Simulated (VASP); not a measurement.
# TeOs: single point with PBE

TeOs:

```
CELL_PARAMETERS angstrom
3.28149 0.00000 0.00000
0.00000 3.28149 0.00000
0.00000 0.00000 3.42942
ATOMIC_POSITIONS crystal
Te 0.50000 0.50000 0.50000
Os 0.00000 0.00000 0.00000
```

The cell was built by a generator and needn't be a form met in nature.

The cell isn't the ideal one: species swapped into the VRu type (P4/mmm, No. 123).

```yaml
Program: VASP 6.6.1
Task: single point
Functional: PBE
Potentials_or_basis: VASP PAW PBE potentials, release 64 (Te, Os)
Cutoff: 520 eV
k_mesh: 6 × 6 × 4
Occupations: gaussian, width 0.1 eV
Spin: no spin polarisation
Dipole_correction: no
Further_INCAR_settings: ALGO = Fast; EDIFF = 1e-06; NBANDS = 14
```

```
Pressure               : 0.0 GPa
Band gap on the k mesh : none (metal or under the smearing width)
```

Levels at points of the mesh, in eV from the Fermi level:
```csv
k point,band 4,band 5,band 6,band 7,band 8,band 9,band 10,band 11
"(0.00, 0.00, 0.00)",-1.95,-1.09,-1.09,-1.02,-1.02,-0.87,1.85,7.67
"(0.50, 0.00, 0.00)",-3.58,-3.44,-0.97,0.31,3.98,4.11,4.57,5.58
"(0.50, 0.50, 0.00)",-4.26,-2.36,-2.36,-0.50,0.36,0.66,1.64,7.97
"(0.00, 0.00, 0.50)",-3.68,-3.58,-0.81,-0.27,4.16,4.16,4.90,5.54
"(0.50, 0.00, 0.50)",-4.49,-2.09,-1.97,-0.17,0.07,1.19,1.30,8.55
"(0.50, 0.50, 0.50)",-7.09,0.15,0.42,1.05,1.15,1.15,3.12,3.12
```

Wall time 7.4 s on 1 thread of AMD EPYC 9R45 96-Core Processor (Zen 5), with other jobs on the host, peak memory 0.12 GiB.

Caveat: the k mesh is coarse (spacing up to 0.46 Å⁻¹), so the values aren't converged. The run has no spin-orbit coupling, so splittings on Os, Te are missing.
